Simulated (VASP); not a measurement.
# EuMo (Pm-3m) in VASP: notebook

One crystal, EuMo, is run at these levels: r2SCAN; tasks: single point.

Program: VASP 6.6.1. These are calculated values, not measurements. Logs are shortened: lines on timing, memory, paths and dates and some standing lists are left out, and cuts for length are marked.

## (1) Starting point

It takes space group Pm-3m (No. 221, cubic). The conventional cell has a = 3.531 Å, b = 3.531 Å, c = 3.531 Å, α = 90.00°, β = 90.00°, γ = 90.00°. Around Eu (site symmetry m-3m) lie 8 Mo at 3.06 Å. Around Mo (site symmetry m-3m) lie 8 Eu at 3.06 Å.

The cell was built by a generator and needn't be a form met in nature.

## (2) Single point, r2SCAN, collinear spin, ferrimagnetic start

INCAR

```
PREC = Accurate
ENCUT = 520
EDIFF = 1E-6
ISMEAR = -1
SIGMA = 0.05
LREAL = F
LASPH = T
NELM = 150
ALGO = Normal
ISIF = 2
LWAVE = F
LCHARG = F
ISPIN = 2
MAGMOM = 7 -0.5
LORBIT = 11
LMAXMIX = 6
METAGGA = R2SCAN
LMIXTAU = T
NBANDS = 26
```

KPOINTS

```
regular mesh
0
Gamma
  6 6 6
```

POSCAR

```
EuMo
1.0
    3.5314500000      0.0000000000      0.0000000000
    0.0000000000      3.5314500000      0.0000000000
    0.0000000000      0.0000000000      3.5314500000
Eu Mo
1 1
Direct
    0.5000000000      0.5000000000      0.5000000000
    0.0000000000      0.0000000000      0.0000000000
```

Potentials or basis: VASP PAW PBE potentials, release 64 (Eu, Mo_sv).

Started as:

```console
$ cat potpaw_PBE.64/Eu/POTCAR potpaw_PBE.64/Mo_sv/POTCAR > POTCAR
$ mpirun -np 1 vasp_std > vasp.out
```

OUTCAR:

```text
PREC = Accurate
   ENCUT = 520
   EDIFF = 1E-6
   ISMEAR = -1
   LREAL = F
   LASPH = T
   NELM = 150
   ISIF = 2
   ISPIN = 2
   LORBIT = 11
   METAGGA = R2SCAN

 ion  position               nearest neighbor table
   1  0.500  0.500  0.500-   2 3.06   2 3.06   2 3.06   2 3.06   2 3.06   2 3.06   2 3.06   2 3.06

   2  0.000  0.000  0.000-   1 3.06   1 3.06   1 3.06   1 3.06   1 3.06   1 3.06   1 3.06   1 3.06

  LATTYP: Found a simple cubic cell.
 ALAT       =     3.5314500000

  Lattice vectors:

 A1 = (   3.5314500000,   0.0000000000,   0.0000000000)
 A2 = (   0.0000000000,   3.5314500000,   0.0000000000)
 A3 = (   0.0000000000,   0.0000000000,   3.5314500000)

Analysis of symmetry for initial positions (statically):
=====================================================================
 Subroutine PRICEL returns:
 Original cell was already a primitive cell.

 Routine SETGRP: Setting up the symmetry group for a
 simple cubic supercell.

 Subroutine GETGRP returns: Found 48 space group operations
 (whereof 48 operations were pure point group operations)
 out of a pool of 48 trial point group operations.

The static configuration has the point symmetry O_h .

Analysis of symmetry for dynamics (positions and initial velocities):
=====================================================================
 Subroutine PRICEL returns:
 Original cell was already a primitive cell.

 Routine SETGRP: Setting up the symmetry group for a
 simple cubic supercell.

 Subroutine GETGRP returns: Found 48 space group operations
 (whereof 48 operations were pure point group operations)
 out of a pool of 48 trial point group operations.

The dynamic configuration has the point symmetry O_h .

Analysis of structural, dynamic, and magnetic symmetry:
=====================================================================
 Subroutine PRICEL returns:
 Original cell was already a primitive cell.

 Routine SETGRP: Setting up the symmetry group for a
 simple cubic supercell.

 Subroutine GETGRP returns: Found 48 space group operations
 (whereof 48 operations were pure point group operations)
 out of a pool of 48 trial point group operations.

The overall configuration has the point symmetry O_h .

 Subroutine INISYM returns: Found 48 space group operations
 (whereof 48 operations are pure point group operations),
 and found     1 'primitive' translations

----------------------------------------------------------------------------------------

                                     Primitive cell

  volume of cell :      44.0412

  direct lattice vectors                    reciprocal lattice vectors
     3.531450000  0.000000000  0.000000000     0.283169803  0.000000000  0.000000000
     0.000000000  3.531450000  0.000000000     0.000000000  0.283169803  0.000000000
     0.000000000  0.000000000  3.531450000     0.000000000  0.000000000  0.283169803

  length of vectors
     3.531450000  3.531450000  3.531450000     0.283169803  0.283169803  0.283169803

  position of ions in fractional coordinates (direct lattice)
     0.500000000  0.500000000  0.500000000
     0.000000000  0.000000000  0.000000000

  ion indices of the primitive-cell ions
   primitive index   ion index
                 1           1
                 2           2

----------------------------------------------------------------------------------------

 KPOINTS: regular mesh

Automatic generation of k-mesh.
 Grid dimensions read from file:
 generate k-points for:    6    6    6

 Generating k-lattice:

  Cartesian coordinates                     Fractional coordinates (reciprocal lattice)
     0.047194967  0.000000000  0.000000000     0.166666667  0.000000000  0.000000000
     0.000000000  0.047194967  0.000000000     0.000000000  0.166666667  0.000000000
     0.000000000  0.000000000  0.047194967     0.000000000  0.000000000  0.166666667

  Length of vectors
     0.047194967  0.047194967  0.047194967

  Shift w.r.t. Gamma in fractional coordinates (k-lattice)
     0.000000000  0.000000000  0.000000000

 Subroutine IBZKPT returns following result:
 ===========================================

 Found     20 irreducible k-points:

 Following reciprocal coordinates:
            Coordinates               Weight
  0.000000  0.000000  0.000000      1.000000
  0.166667  0.000000  0.000000      6.000000
  0.333333  0.000000  0.000000      6.000000
  0.500000  0.000000  0.000000      3.000000
  0.166667  0.166667  0.000000     12.000000
  0.333333  0.166667  0.000000     24.000000
[... 12 lines left out ...]
  0.500000  0.500000  0.333333      6.000000
  0.500000  0.500000  0.500000      1.000000
   k-points           NKPTS =     20   k-points in BZ     NKDIM =     20   number of bands    NBANDS=     26
   number of dos      NEDOS =    301   number of ions     NIONS =      2
   total plane-waves  NPLWV =  21952
   dimension x,y,z NGX =    28 NGY =   28 NGZ =   28
   dimension x,y,z NGXF=    56 NGYF=   56 NGZF=   56
   ions per type =               1   1
   NGX,Y,Z   is equivalent  to a cutoff of  13.18, 13.18, 13.18 a.u.
   NGXF,Y,Z  is equivalent  to a cutoff of  26.36, 26.36, 26.36 a.u.
 SYSTEM =  unknown system
   PREC   = accura    normal or accurate (medium, high low for compatibility)
   ISTART =      0    job   : 0-new  1-cont  2-samecut
   ICHARG =      2    charge: 1-file 2-atom 10-const
   ISPIN  =      2    spin polarized calculation?
   LNONCOLLINEAR =      F non collinear calculations
   LSORBIT =      F    spin-orbit coupling
   LASPH  =      T    aspherical Exc in radial PAW
   ENCUT  =  520.0 eV  38.22 Ry    6.18 a.u.   6.57  6.57  6.57*2*pi/ulx,y,z
   NELM   =    150;   NELMIN=  2; NELMDL= -5     # of ELM steps
   EDIFF  = 0.1E-05   stopping-criterion for ELM
   LREAL  =      F    real-space projection
   EDIFFG = 0.1E-04   stopping-criterion for IOM
   NSW    =      0    number of steps for IOM
   IBRION =     -1    ionic relax: 0-MD 1-quasi-New 2-CG
   NFREE  =      0    steps in history (QN), initial steepest desc. (CG)
   ISIF   =      2    stress and relaxation
   ISYM   =      2    0-nonsym 1-usesym 2-fastsym
   POTIM  = 0.5000    time-step for ionic-motion
   TEBEG  =    0.0;   TEEND  =   0.0 temperature during run
   PSTRESS=    0.0 pullay stress
   NELECT =      31.0000    total number of electrons
   NUPDOWN=      -1.0000    fix difference up-down
   EMIN   =  10.00;   EMAX   =-10.00  energy-range for DOS
   EFERMI =   0.00;   METHOD = LEGACY
   ISMEAR =    -1;   SIGMA  =   0.05  broadening in eV -4-tet -1-fermi 0-gaus
   EFERMI_NEDOS =   21; number of points for ismear=-14 and -15
   IALGO  =     38    algorithm
   IMIX   =      4    mixing-type and parameters
     AMIX     =   0.40;   BMIX     =  1.00
     AMIX_MAG =   1.60;   BMIX_MAG =  1.00
  volume/ion in A,a.u.               =      22.02       148.60
  Fermi-wavevector in a.u.,A,eV,Ry     =   1.456271  2.751954 28.854236  2.120727
  Thomas-Fermi vector in A             =   2.573209
   LORBIT       =     11    0 simple, 1 ext, 2 COOP (PROOUT), +10 PAW based schemes
   METAGGA = R2SCAN    functional components
   LHFCALC =     F    Hartree Fock is set to
   AEXX    =    0.0000 exact exchange contribution
   IVDW    =     0    specifies the selected vdW correction
   LEPSILON=     F    determine dielectric tensor
   LRPA    =     F    only Hartree local field effects (RPA)
 spin polarized calculation
  energy-cutoff  :      520.00
  volume of cell :       44.04
 maximum number of plane-waves:      1213
 NGX is ok and might be reduce to    28
   NGX = 13   NGY = 13   NGZ = 13

 number of electron      31.0000005 magnetization       4.1009204

 Free energy of the ion-electron system (eV)
  ---------------------------------------------------
  ext. energy  EPLUGINS =         0.00000000
  ---------------------------------------------------
  free energy    TOTEN  =       -63.69440597 eV

  energy without entropy =      -63.67574640  energy(sigma->0) =      -63.68507619

 E-fermi :   6.2822     XC(G=0): -12.4554

 val. band max:        6.2671539488   @ k =   0.5000   0.5000   0.3333
 cond. band min:       6.3010357597   @ k =   0.5000   0.3333   0.0000
 fundamental gap:      0.0338818109
 Fermi energy:         6.2822245807

 spin component 1

 k-point     1 :       0.0000    0.0000    0.0000
  band No.  band energies     occupation
      1     -54.7936      1.00000
      2     -36.0728      1.00000
      3     -28.0435      1.00000
      4     -28.0435      1.00000
      5     -28.0435      1.00000
      6     -13.8987      1.00000
[... 18 lines left out ...]
     25      14.1850      0.00000
     26      14.1850      0.00000
[... 527 lines left out ...]
      3     -28.1195      1.00000
      4     -28.1195      1.00000
      5     -28.1195      1.00000
      6     -14.4297      1.00000
[... 18 lines left out ...]
     25      14.5222      0.00000
     26      14.5222      0.00000
 Fermi energy:         6.2822245807

 spin component 2

 k-point     1 :       0.0000    0.0000    0.0000
  band No.  band energies     occupation
      1     -56.5845      1.00000
      2     -32.6433      1.00000
      3     -30.0921      1.00000
      4     -30.0921      1.00000
      5     -30.0921      1.00000
      6     -11.4882      1.00000
[... 18 lines left out ...]
     25      14.9678      0.00000
     26      14.9678      0.00000
[... 528 lines left out ...]
      4     -30.1589      1.00000
      5     -30.1589      1.00000
      6     -12.1311      1.00000
[... 18 lines left out ...]
     25      16.1959      0.00000
     26      16.1959      0.00000

------------------------ aborting loop because EDIFF is reached ----------------------------------------

  FORCE on cell =-STRESS in cart. coord.  units (eV):
  Direction    XX          YY          ZZ          XY          YZ          ZX
  --------------------------------------------------------------------------------------
  -------------------------------------------------------------------------------------
  Total        1.6619063      1.6619063      1.6619063      0.0000000      0.0000000      0.0000000
  in kB       60.4585771     60.4585771     60.4585771      0.0000000      0.0000000      0.0000000
  external PRESSURE =      60.4585771 kB  Pullay stress =       0.0000000 kB

 VOLUME and BASIS-vectors are now :
 -----------------------------------------------------------------------------
  energy-cutoff  :      520.00
  volume of cell :       44.04
      direct lattice vectors                 reciprocal lattice vectors
     3.531450000  0.000000000  0.000000000     0.283169803  0.000000000  0.000000000
     0.000000000  3.531450000  0.000000000     0.000000000  0.283169803  0.000000000
     0.000000000  0.000000000  3.531450000     0.000000000  0.000000000  0.283169803

 POSITION                                       TOTAL-FORCE (eV/Angst)
 -----------------------------------------------------------------------------------
      1.76572      1.76572      1.76572         0.000000      0.000000      0.000000
      0.00000      0.00000      0.00000         0.000000      0.000000      0.000000
 -----------------------------------------------------------------------------------
    total drift:                                0.000000      0.000000      0.000000

  FREE ENERGIE OF THE ION-ELECTRON SYSTEM (eV)
  ---------------------------------------------------
  free  energy   TOTEN  =       -63.6944059716 eV

  energy  without entropy=      -63.6757463990  energy(sigma->0) =      -63.68507619

 total charge

# of ion       s       p       d       f       tot
--------------------------------------------------
    1        2.107   5.736   0.627   6.441  14.910
    2        2.355   6.049   3.975   0.000  12.378
--------------------------------------------------
tot          4.462  11.784   4.602   6.441  27.289

 magnetization (x)

# of ion       s       p       d       f       tot
--------------------------------------------------
    1        0.005  -0.207   0.102   6.361   6.261
    2       -0.056  -0.004  -2.215   0.000  -2.275
--------------------------------------------------
tot         -0.051  -0.211  -2.114   6.361   3.986
```

It took 7 min on 1 thread of Intel Xeon Platinum 8259CL at 2.50GHz (Skylake/Cascade Lake), shared host; peak memory 0.23 GiB.

Results:

- Free energy: -63.6944 eV
- Pressure: 6.0 GPa
- Band gap on the k mesh: none (metal or under the smearing width)
- Net moment: 4.10 μB per cell
- Site moments: Eu +6.26; Mo -2.27 μB
- Valence electrons inside the program's atomic spheres: Eu 14.91; Mo 12.38

Levels at points of the mesh, in eV from the Fermi level:
Spin up:
```csv
k point,band 14,band 15,band 16,band 17,band 18,band 19,band 20,band 21,band 22,band 23
"(0.00, 0.00, 0.00)",-0.64,-0.64,-0.50,-0.50,-0.50,1.73,1.73,1.73,4.27,4.27
"(0.50, 0.00, 0.00)",-0.76,-0.76,-0.40,-0.40,0.39,0.74,1.98,1.98,2.83,3.27
"(0.50, 0.50, 0.00)",-0.53,-0.51,-0.51,-0.34,-0.10,-0.10,2.98,3.09,3.09,3.31
"(0.50, 0.50, 0.50)",-0.36,-0.36,-0.30,-0.30,-0.30,0.63,0.63,0.63,3.07,3.07
```
Spin down:
```
           k point  band 10  band 11  band 12  band 13  band 14  band 15  band 16  band 17  band 18  band 19
(0.00, 0.00, 0.00)    -3.11    -3.11    -0.69    -0.69    -0.69     4.73     4.73     5.30     5.30     5.30
(0.50, 0.00, 0.00)    -1.84    -1.17    -0.89    -0.89    -0.39     1.95     2.14     3.74     3.74     5.61
(0.50, 0.50, 0.00)    -3.09    -1.94    -1.94     1.34     2.01     3.01     3.01     5.30     5.37     5.37
(0.50, 0.50, 0.50)    -1.34    -1.34    -0.06    -0.06    -0.06     1.42     1.42     3.93     5.57     5.57
```

Caveat: the PAW data sets were made with another functional, which shifts forces and pressure a little; spin-orbit coupling is left out, which moves the levels of the heavy elements; without U or exact exchange the f levels are misplaced, which can close gaps and shift moments and volumes.

## (3) Single point, r2SCAN, collinear spin, random start

Edit INCAR of step 2 so:

```diff
@@ -13,3 +13,3 @@
 ISPIN = 2
-MAGMOM = 7 -0.5
+MAGMOM = 3.35 -0.07
 LORBIT = 11
```

KPOINTS is that of step 2.

POSCAR is that of step 2.

Potentials or basis: VASP PAW PBE potentials, release 64 (Eu, Mo_sv).

Started as:

```console
$ cat potpaw_PBE.64/Eu/POTCAR potpaw_PBE.64/Mo_sv/POTCAR > POTCAR
$ mpirun -np 1 vasp_std > vasp.out
```

Wall time 8.4 min (1 thread of Intel Xeon Platinum 8259CL at 2.50GHz (Skylake/Cascade Lake), shared host); peak memory 0.23 GiB.

It converged, with:

* Free energy: -63.6944 eV
* Pressure: 6.0 GPa
* Band gap on the k mesh: none (metal or under the smearing width)
* Net moment: 4.10 μB per cell
* Site moments: Eu +6.26; Mo -2.27 μB
* Valence electrons inside the program's atomic spheres: Eu 14.91; Mo 12.38

Levels at points of the mesh, in eV from the Fermi level:
Spin up:
```csv
k point,band 14,band 15,band 16,band 17,band 18,band 19,band 20,band 21,band 22,band 23
"(0.00, 0.00, 0.00)",-0.64,-0.64,-0.50,-0.50,-0.50,1.73,1.73,1.73,4.27,4.27
"(0.50, 0.00, 0.00)",-0.76,-0.76,-0.40,-0.40,0.39,0.74,1.98,1.98,2.83,3.27
"(0.50, 0.50, 0.00)",-0.53,-0.51,-0.51,-0.33,-0.10,-0.10,2.98,3.09,3.09,3.31
"(0.50, 0.50, 0.50)",-0.36,-0.36,-0.30,-0.30,-0.30,0.63,0.63,0.63,3.07,3.07
```
Spin down:
```tsv
k point	band 10	band 11	band 12	band 13	band 14	band 15	band 16	band 17	band 18	band 19
(0.00, 0.00, 0.00)	-3.11	-3.11	-0.69	-0.69	-0.69	4.73	4.73	5.30	5.30	5.30
(0.50, 0.00, 0.00)	-1.84	-1.17	-0.89	-0.89	-0.39	1.95	2.14	3.74	3.74	5.61
(0.50, 0.50, 0.00)	-3.09	-1.94	-1.94	1.34	2.01	3.01	3.01	5.30	5.37	5.37
(0.50, 0.50, 0.50)	-1.34	-1.34	-0.06	-0.06	-0.06	1.42	1.42	3.93	5.57	5.57
```

Caveat: the PAW data sets were made with another functional, which shifts forces and pressure a little; spin-orbit coupling is left out, which moves the levels of the heavy elements; without U or exact exchange the f levels are misplaced, which can close gaps and shift moments and volumes. The state reached can hang on the start; a lower one may exist.

## (4) The reference run

An earlier run on the cell as given: functional PBE; potentials or basis VASP PAW PBE potentials, release 64 (Eu, Mo_sv); cutoff 520 eV; k mesh 8 × 8 × 8; occupations fermi-dirac, width 0.05 eV; collinear spin, ferromagnetic start; starting moments [7.0, 1.0] μB.

- Pressure: 0.1 GPa
- Band gap on the k mesh: none (metal or under the smearing width)
- Net moment: 5.40 μB per cell
- Site moments: Eu +6.29; Mo -1.06 μB
- Valence electrons inside the program's atomic spheres: Eu 14.85; Mo 12.37

## (5) The runs side by side

```csv
level,spin,k mesh,gap on the mesh (eV),pressure (GPa),moment (μB)
r2SCAN,"collinear, ferrimagnetic start",6 × 6 × 6,none,6.0,4.10
r2SCAN,"collinear, random start",6 × 6 × 6,none,6.0,4.10
PBE,"collinear, ferromagnetic start",8 × 8 × 8,none,0.1,5.40
```

Alike in all rows: task single point; potentials or basis VASP PAW PBE potentials, release 64 (Eu, Mo_sv); cell as given; cutoff (eV) 520; smearing fermi-dirac 0.05 eV.

Every run on the cell as given and a fine mesh finds a metal. The pressure there spans 0.1 GPa (PBE) to 6.0 GPa (r2SCAN); a positive pressure means that this level wants a larger cell, a negative one a smaller.

Caveats: spin-orbit coupling is left out, which moves the levels of the heavy elements; without U or exact exchange the f levels are misplaced, which can close gaps and shift moments and volumes; the PAW data sets were made with another functional, which shifts forces and pressure a little (some runs).

Total energies depend on the potentials used, so only differences within one code and one set of settings carry meaning.
